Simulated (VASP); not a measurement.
Input:

```
CELL_PARAMETERS angstrom
      0.00000     2.16500     2.16500
      2.16500     0.00000     2.16500
      2.16500     2.16500     0.00000
ATOMIC_POSITIONS crystal
  Ti 0.98383 0.01617 0.03926
  C  0.50000 0.50000 0.50000
```

Method: PBE GGA, VASP's PBE PAW potentials (set 64) (plane waves; VASP). Run with 520 eV cut-off, 11×11×11 Γ-centred mesh, first-order Methfessel-Paxton smearing of 0.10 eV, potentials Ti_sv C.

The ions are relaxed. What does this cell relax into?

```
CELL_PARAMETERS angstrom
      0.00000     2.16500     2.16500
      2.16500     0.00000     2.16500
      2.16500     2.16500     0.00000
ATOMIC_POSITIONS crystal
  Ti 0.99190 0.00810 0.01953
  C  0.49193 0.50807 0.51973
```
Space group Fm-3m (225), at a tolerance of 0.03 Å.

How much energy does the relaxation gain?

The energy (σ→0) changes by -38.0 meV/atom, in 3 ionic steps.

| step | E(σ→0) (eV) | max force (eV/Å) | pressure (GPa) | volume (Å³) |
|---|---|---|---|---|
| 1 | -18.6327 | 1.150 | 2.72 | 20.30 |
| 2 | -18.7070 | 0.179 | 0.79 | 20.30 |
| 3 | -18.7087 | 0.006 | 0.76 | 20.30 |

The compound is TiC in the rock salt structure. In the starting cell atoms are displaced from their ideal sites. This run relaxes the ions in a fixed cell. Symmetry was kept, so distortions that lower it aren't found.
